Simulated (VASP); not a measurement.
Consider the following.

```yaml
crystal:
  lattice:
    - [0.00000, 2.97144, 2.97144]
    - [2.97144, 0.00000, 2.97144]
    - [2.97144, 2.97144, 0.00000]
  atoms:
    - { symbol: Pb, position: [0.00000, 0.00000, 0.00000] }
    - { symbol: F, position: [0.25000, 0.25000, 0.25000] }
    - { symbol: F, position: [0.75000, 0.75000, 0.75000] }
```

Level of theory: revPBE GGA, VASP's PBE PAW potentials (set 64) (plane waves; VASP). Settings: 520 eV cut-off, 6×6×6 Γ-centred mesh, Gaussian smearing of 0.050 eV, potentials Pb_d F.

Task: The job: PbF₂ (fluorite), 3 atoms, revPBE, static run, 520 eV, 6×6×6 Γ-centred mesh. Roughly how much core time does it take on a busy server core?

Result: About 10 core-seconds (one run on a shared machine, a rough figure). It had 16 irreducible k-points, 18 bands, up to 1428 plane waves and 15 electronic steps.

The compound is PbF2 in the fluorite structure, the β form. This cell is one point of a volume scan, at 0.94 of the reference volume.
